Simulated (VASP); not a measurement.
A 63-atom supercell of MgO (rock salt) holds O vacancy in charge state +2. It is relaxed twice, with the total moment held at 0 and at 2 μB. Calculation: PBE GGA, VASP's PBE PAW potentials (set 64) (plane waves; VASP 6.6.1). Run with PREC = Normal, LREAL = Auto, ISYM = 0, NELECT = 248.0, EDIFF = 1E-5, 400 eV cut-off, 1×1×1 Γ-centred mesh, Gaussian smearing of 0.050 eV, potentials Mg O.

The cell is charged, with a uniform compensating background. The supercell is sampled at Γ alone, which is coarse: total energies, pressure and levels can be off, energies of defects by several tenths of an eV.

Q: Which spin state lies lower, and by how much?

A: The state with 0 μB lies lower, by 1.91 eV.

The cell is a supercell with a defect, built from MgO (rock salt).
